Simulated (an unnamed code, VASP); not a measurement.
## Cross-check of BaCeSe3 between VASP and the unnamed code

One calculation is typed for both programs; each brings its own data sets. How far apart do they land? The cell is generated by rule, not measured, and may not be a known phase. The cell is taken from a series of runs on this material, whose earlier steps may have relaxed, scaled, displaced or heated it; both programs get it as it stands.

Calculated with the unnamed code; plane waves, with VASP 6.6.1 beside it; PBEsol.

The structure was built from a prototype and need not be the compound's stable phase.

### 1. Set-up

It takes space group Pm-3m (No. 221, cubic). The conventional cell has a = 5.463 Å, b = 5.463 Å, c = 5.463 Å, α = 90.00°, β = 90.00°, γ = 90.00°. Nearest to Ba lie 12 Se at 3.86 Å. Nearest to Ce lie 6 Se at 2.73 Å. Nearest to Se lie 2 Ce at 2.73 Å and 4 Ba at 3.86 Å. Farther neighbours and most contacts between anions are not listed.

### 2. VASP: relaxation of cell and atoms, PBEsol

The relaxed volume is the usual yardstick between codes: in a stiff, nearly cubic crystal its relative difference is about their pressure difference at one cell divided by the bulk modulus.

Lines of VASP's logs that name or quote its potential files are left out.

File INCAR:

```
SYSTEM = BaCeSe3
PREC = Accurate
ENCUT = 500
EDIFF = 1E-07
NELM = 200
ISMEAR = 0
SIGMA = 0.01
LREAL = .FALSE.
ALGO = Normal
GGA = PS
NBANDS = 26
LASPH = .TRUE.
LORBIT = 11
LWAVE = .FALSE.
LCHARG = .FALSE.
ISIF = 3
IBRION = 2
NSW = 80
EDIFFG = -0.005
GGA_COMPAT = .FALSE.
NELMIN = 4
EFERMI = MIDGAP
LMAXMIX = 6
KPAR = 2
```

File POSCAR:

```
BaCeSe3
1.0
    5.4631090000      0.0000000000      0.0000000000
    0.0000000000      5.4631090000      0.0000000000
    0.0000000000      0.0000000000      5.4631090000
Ba Ce Se
1 1 3
Direct
    0.0000000000      0.0000000000      0.0000000000
    0.5000000000      0.5000000000      0.5000000000
    0.5000000000      0.5000000000      0.0000000000
    0.5000000000      0.0000000000      0.5000000000
    0.0000000000      0.5000000000      0.5000000000
```

File KPOINTS:

```
Automatic mesh
0
Gamma
6 6 6
0 0 0
```

PAW data sets: Ba_sv, Ce and Se (PBE family, release 64).

Run with:

```bash
$ mpirun -np 2 vasp_std
```

Numbers of over 12 decimals in the logs are rounded to 6 here.

The log of the run:

```text
[banner, memory and clock lines left out]
running    2 mpi-ranks, on    1 nodes
 distrk:  each k-point on    1 cores,    2 groups
 distr:  one band on    1 cores,    1 groups

 POSCAR found type information on POSCAR BaCeSe
 POSCAR found :  3 types and       5 ions
|                                                                             |
|               ----> ADVICE to this user running VASP <----                  |
|                                                                             |
|     You enforced a specific xc type in the INCAR file but a different       |
|     [... a line on the potential file left out ...]
|     I HOPE YOU KNOW WHAT YOU ARE DOING!                                     |
|                                                                             |

 LDA part: xc-table for (Slater+PW92), standard interpolation
 POSCAR, INCAR and KPOINTS ok, starting setup
 FFT: planning ... GRIDC
 FFT: planning ... GRID_SOFT
 FFT: planning ... GRID
 WAVECAR not read
 entering main loop
       N       E                     dE             d eps       ncg     rms          rms(c)
DAV:   1     0.357307905580E+03    0.35731E+03   -0.16212E+04  1040   0.143E+03
DAV:   2     0.354512743137E+02   -0.32186E+03   -0.31015E+03  1394   0.297E+02
DAV:   3    -0.264441067043E+02   -0.61895E+02   -0.59794E+02  1320   0.138E+02
DAV:   4    -0.295234848912E+02   -0.30794E+01   -0.30685E+01  1498   0.298E+01
DAV:   5    -0.297429430914E+02   -0.21946E+00   -0.21935E+00  1648   0.688E+00    0.175E+01
DAV:   6    -0.306978265170E+02   -0.95488E+00   -0.18595E+01  1452   0.200E+01    0.200E+01
DAV:   7    -0.291365076238E+02    0.15613E+01   -0.37972E+01  1496   0.445E+01    0.114E+01
DAV:   8    -0.292406798874E+02   -0.10417E+00   -0.25509E+00  1692   0.705E+00    0.593E+00
DAV:   9    -0.288255085007E+02    0.41517E+00   -0.39897E-01  1544   0.415E+00    0.438E+00
DAV:  10    -0.286502462284E+02    0.17526E+00   -0.53917E-01  1576   0.426E+00    0.285E+00
DAV:  11    -0.286899639213E+02   -0.39718E-01   -0.31617E-01  1738   0.832E-01    0.284E+00
DAV:  12    -0.286879128609E+02    0.20511E-02   -0.11187E-02  1508   0.154E-01    0.282E+00
DAV:  13    -0.287025266746E+02   -0.14614E-01   -0.15816E-03  1526   0.286E-01    0.293E+00
DAV:  14    -0.285731630798E+02    0.12936E+00   -0.23012E+00  1420   0.909E+00    0.390E+00
[...]
DAV:  21    -0.285042887383E+02    0.33896E-03   -0.67340E-04  2014   0.153E-01    0.330E-01
DAV:  22    -0.285042392475E+02    0.49491E-04   -0.47134E-05  1422   0.366E-02    0.286E-01
DAV:  23    -0.285040750381E+02    0.16421E-03   -0.33889E-04  1560   0.135E-01    0.167E-01
DAV:  24    -0.285040689651E+02    0.60729E-05   -0.22881E-05  1708   0.218E-02    0.136E-01
DAV:  25    -0.285040600789E+02    0.88862E-05   -0.89322E-06  1576   0.224E-02    0.102E-01
DAV:  26    -0.285040452156E+02    0.14863E-04   -0.38253E-05  1522   0.488E-02    0.363E-02
DAV:  27    -0.285040434465E+02    0.17691E-05   -0.81668E-06  1998   0.184E-02    0.173E-02
DAV:  28    -0.285040434463E+02    0.24238E-09   -0.53521E-07  1206   0.520E-03
   1 F= -.28504043E+02 E0= -.28504043E+02  d E =-.285040E+02
 curvature:   0.00 expect dE= 0.000E+00 dE for cont linesearch  0.000E+00
 trial: gam= 0.00000 g(F)=  0.000E+00 g(S)=  0.666E-03 ort = 0.000E+00 (trialstep = 0.100E+01)
 search vector abs. value=  0.666E-03
 bond charge predicted
       N       E                     dE             d eps       ncg     rms          rms(c)
DAV:   1    -0.285124190045E+02   -0.83756E-02   -0.13632E-01  1306   0.268E+00    0.969E-01
DAV:   2    -0.285451012659E+02   -0.32682E-01   -0.43444E-01  1484   0.447E+00    0.183E+00
DAV:   3    -0.285043004371E+02    0.40801E-01   -0.20201E-01  1432   0.281E+00    0.136E-01
DAV:   4    -0.285043264134E+02   -0.25976E-04   -0.64348E-03  1398   0.391E-01    0.155E-01
DAV:   5    -0.285041368817E+02    0.18953E-03   -0.63275E-04  1642   0.163E-01    0.747E-02
DAV:   6    -0.285041177694E+02    0.19112E-04   -0.57540E-05  1656   0.339E-02    0.577E-02
DAV:   7    -0.285040981401E+02    0.19629E-04   -0.85631E-05  1850   0.497E-02    0.255E-02
DAV:   8    -0.285041002085E+02   -0.20684E-05   -0.58760E-06  1570   0.163E-02    0.225E-02
DAV:   9    -0.285040964785E+02    0.37300E-05   -0.23437E-05  1788   0.303E-02    0.332E-03
DAV:  10    -0.285040965271E+02   -0.48510E-07   -0.84031E-07  1356   0.475E-03
   2 F= -.28504097E+02 E0= -.28504097E+02  d E =-.530808E-04
 trial-energy change:   -0.000053  1 .order   -0.000098   -0.000666    0.000471
 step:   0.5273(harm=  0.5858)  dis= 0.00000  next Energy=   -28.504213 (dE=-0.169E-03)
 bond charge predicted
       N       E                     dE             d eps       ncg     rms          rms(c)
DAV:   1    -0.285059832515E+02   -0.18868E-02   -0.30196E-02  1314   0.127E+00    0.435E-01
DAV:   2    -0.285124187931E+02   -0.64355E-02   -0.83745E-02  1488   0.185E+00    0.928E-01
DAV:   3    -0.285043433374E+02    0.80755E-02   -0.58633E-02  1434   0.148E+00    0.127E-01
DAV:   4    -0.285041962908E+02    0.14705E-03   -0.13891E-03  1444   0.232E-01    0.342E-02
DAV:   5    -0.285041967835E+02   -0.49274E-06   -0.38870E-05  1666   0.285E-02    0.241E-02
DAV:   6    -0.285041965806E+02    0.20296E-06   -0.73104E-06  1774   0.142E-02    0.156E-02
DAV:   7    -0.285041970764E+02   -0.49578E-06   -0.72819E-06  1930   0.142E-02    0.570E-03
DAV:   8    -0.285041978373E+02   -0.76093E-06   -0.95065E-07  1444   0.446E-03    0.150E-03
DAV:   9    -0.285041979916E+02   -0.15427E-06   -0.95530E-08   728   0.234E-03    0.570E-04
DAV:  10    -0.285041979970E+02   -0.54742E-08   -0.34947E-08   592   0.116E-03
   3 F= -.28504198E+02 E0= -.28504198E+02  d E =-.154551E-03
 curvature:  -0.29 expect dE=-0.412E-06 dE for cont linesearch -0.412E-06
 trial: gam=-0.04427 g(F)=  0.110E-66 g(S)=  0.144E-05 ort = 0.309E-04 (trialstep = 0.905E+00)
 search vector abs. value=  0.319E-08
 reached required accuracy - stopping structural energy minimisation
```

Parts of OUTCAR (step 2):

```text
ion  position               nearest neighbor table
   1  0.000  0.000  0.000-
   2  0.500  0.500  0.500-   3 2.73   4 2.73   5 2.73   3 2.73   4 2.73   5 2.73
   3  0.500  0.500  0.000-   2 2.73   2 2.73
   4  0.500  0.000  0.500-   2 2.73   2 2.73
   5  0.000  0.500  0.500-   2 2.73   2 2.73

  LATTYP: Found a simple cubic cell.
 ALAT       =     5.4631090000

 Subroutine GETGRP returns: Found 48 space group operations
 (whereof 48 operations were pure point group operations)

The static configuration has the point symmetry O_h .

 Found     20 irreducible k-points:

   k-points           NKPTS =     20   k-points in BZ     NKDIM =     20   number of bands    NBANDS=     26

   dimension x,y,z NGX =    40 NGY =   40 NGZ =   40
   dimension x,y,z NGXF=    80 NGYF=   80 NGZF=   80

   ENCUT  =  500.0 eV  36.75 Ry    6.06 a.u.   9.96  9.96  9.96*2*pi/ulx,y,z

   NELECT =      40.0000    total number of electrons

 k-points in reciprocal lattice and weights: Automatic mesh
   0.00000000  0.00000000  0.00000000       0.005
   0.16666667  0.00000000  0.00000000       0.028
   0.33333333  0.00000000  0.00000000       0.028
   0.50000000  0.00000000  0.00000000       0.014
   0.16666667  0.16666667  0.00000000       0.056
   0.33333333  0.16666667  0.00000000       0.111
   0.50000000  0.16666667  0.00000000       0.056
   0.33333333  0.33333333  0.00000000       0.056
   0.50000000  0.33333333  0.00000000       0.056
[...]
0.50000000  0.50000000  0.33333333       0.028
   0.50000000  0.50000000  0.50000000       0.005

 average (electrostatic) potential at core
       1 -37.5946       2 -80.6907       3 -54.2468       4 -54.2468       5 -54.2468

 E-fermi :   3.1907

 k-point     1 :       0.0000    0.0000    0.0000
  band No.  band energies     occupation
    ...
     16       1.5678      2.00000
     17       1.5678      2.00000
     18       2.1313      2.00000
     19       2.1313      2.00000
     20       2.1313      2.00000
     21       3.5997      0.00000
     22       3.9526      0.00000
     23       3.9526      0.00000
     24       3.9526      0.00000
     25       4.2469      0.00000
    ...

 k-point     2 :       0.1667    0.0000    0.0000
  band No.  band energies     occupation
    ...
     16       1.3890      2.00000
     17       1.4102      2.00000
     18       1.6068      2.00000
     19       2.1086      2.00000
     20       2.1086      2.00000
     21       3.5917      0.00000
     22       3.7663      0.00000
     23       3.7663      0.00000
     24       3.9081      0.00000
     25       4.2163      0.00000
    ...

 k-point     3 :       0.3333    0.0000    0.0000
  band No.  band energies     occupation
    ...
     16       1.0726      2.00000
     17       1.0726      2.00000
     18       1.1445      2.00000
     19       2.0843      2.00000
     20       2.0843      2.00000
     21       3.5786      0.00000
     22       3.6752      0.00000
     23       3.6752      0.00000
     24       3.8668      0.00000
     25       3.9388      0.00000
    ...

  Total        0.0070424      0.0070424      0.0070424      0.0000000     -0.0000000      0.0000000
  in kB        0.0690411      0.0690411      0.0690411      0.0000000     -0.0000000      0.0000000
  external PRESSURE =       0.0690411 kB  Pullay stress =       0.0000000 kB

  energy-cutoff  :      500.00
  volume of cell :      163.43
      direct lattice vectors                 reciprocal lattice vectors
     5.467325428  0.000000000  0.000000000     0.182904788  0.000000000  0.000000000
    -0.000000000  5.467325428  0.000000000    -0.000000000  0.182904788  0.000000000
    -0.000000000 -0.000000000  5.467325428    -0.000000000 -0.000000000  0.182904788

 POSITION                                       TOTAL-FORCE (eV/Angst)
 -----------------------------------------------------------------------------------
      0.00000      0.00000      0.00000         0.000000      0.000000      0.000000
      2.73366      2.73366      2.73366        -0.000000     -0.000000      0.000000
      2.73366      2.73366      0.00000         0.000000      0.000000      0.000000
      2.73366     -0.00000      2.73366         0.000000      0.000000      0.000000
     -0.00000      2.73366      2.73366         0.000000      0.000000      0.000000
 -----------------------------------------------------------------------------------
    total drift:                                0.000000      0.000000     -0.000000

  FREE ENERGIE OF THE ION-ELECTRON SYSTEM (eV)
  ---------------------------------------------------
  free  energy   TOTEN  =       -28.5041979970 eV

  energy  without entropy=      -28.5041979970  energy(sigma->0) =      -28.50419800

 reached required accuracy - stopping structural energy minimisation

 total charge
# of ion       s       p       d       f       tot
--------------------------------------------------
    1        1.982   5.593   0.152   0.000   7.727
    2        2.040   5.726   0.955   1.029   9.750
    3        1.457   2.416   0.013   0.000   3.886
    4        1.457   2.416   0.013   0.000   3.886
    5        1.457   2.416   0.013   0.000   3.886
--------------------------------------------------
tot          8.394  18.568   1.145   1.029  29.136

[... 3 further parts left out ...]
```

This run has no spin polarisation, so a moment on Ce, if there is one, isn't seen. Without U or exact exchange, f electrons of an open shell come out too delocalised. Harder data sets than Ba_sv exist (the GW ones), and pressures, volumes and forces can shift noticeably with them. The PAW data sets were made with PBE, which is usual practice but a small mismatch for other functionals. The run keeps the 48 symmetry operations of its start, so it cannot find a distortion of lower symmetry.

(Continued in part 2 of 2.)

[Lines on the potential files, build, host, timing and source positions are cut from VASP's logs without a mark.]

[Logs are printed without paths, hosts, clocks, repeated set-up lines and the standing remarks that a program may print on its own settings, such as how far it seeks lower states.]

[Hosts, paths, dates, database ids (printed as entryN), source tags and the programs' standing remarks are cut or masked in the printed files.]

[VASP runs that did not converge can be left out without a line of their own.]
